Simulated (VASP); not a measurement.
Data:

```
CELL_PARAMETERS angstrom
      4.13332     0.00000     0.00000
      0.00000     4.13332     0.00000
      0.00000     0.00000     6.50470
ATOMIC_POSITIONS crystal
  Ce 0.00000 0.50000 0.30185
  Ce 0.50000 0.00000 0.69815
  Mn 0.00000 0.00000 0.00000
  Mn 0.50000 0.50000 0.00000
  Ge 0.00000 0.50000 0.80143
  Ge 0.50000 0.00000 0.19857
```

Method: PBEsol GGA, VASP's PBE PAW potentials (set 64) (plane waves; VASP). Run with 400 eV cut-off, 8×8×6 Γ-centred mesh, tetrahedra with Blöchl corrections, potentials Ce Mn_pv Ge_d.

The Mn moments are parallel, about 0.8 μB each, with small opposite ones on Ce. Antiferromagnetic order and states with larger Mn moments aren't compared here, and no Hubbard U is put on Ce f or Mn d.

Tabulate the total density of states (states/eV per cell) against energy (eV; zero at the valence-band maximum or, without a gap, the Fermi level), from -10 to 0.25 eV. The run has too few empty bands to give it higher up.

(E (eV), DOS (states/eV)): (-10.00, 0.00); (-9.74, 0.09); (-9.57, 0.35); (-9.31, 0.76); (-9.14, 0.96); (-8.88, 1.33); (-8.62, 4.99); (-8.45, 5.65); (-8.19, 3.20); (-8.02, 0.09); (-7.76, 0.00); (-7.50, 0.00); (-7.33, 0.00); (-7.07, 0.00); (-6.90, 0.00); (-6.64, 0.00); (-6.47, 0.00); (-6.21, 0.00); (-5.95, 0.00); (-5.78, 0.00); (-5.52, 0.00); (-5.35, 0.00); (-5.09, 0.00); (-4.83, 0.00); (-4.66, 0.00); (-4.40, 0.25); (-4.23, 2.06); (-3.97, 5.34); (-3.71, 4.60); (-3.54, 3.12); (-3.28, 1.60); (-3.11, 3.31); (-2.85, 5.54); (-2.59, 7.36); (-2.42, 7.62); (-2.16, 5.40); (-1.99, 5.66); (-1.73, 4.37); (-1.48, 7.87); (-1.30, 3.73); (-1.04, 8.61); (-0.87, 7.49); (-0.61, 9.61); (-0.36, 9.47); (-0.18, 11.2); (0.07, 7.89); (0.25, 19.8)
Within 2 eV below the Fermi level the largest weight inside VASP's projection spheres is Mn d, then Ce f.

The structure comes from a computed database's CeMnGe entry (P4/nmm); how it stands against other phases isn't given here. It was relaxed first, which changed the volume by -7 %: c shrank from 7.23 to 6.50 Å, while a grew from 4.06 to 4.13 Å. The density of states belongs to this flattened cell with small Mn moments.
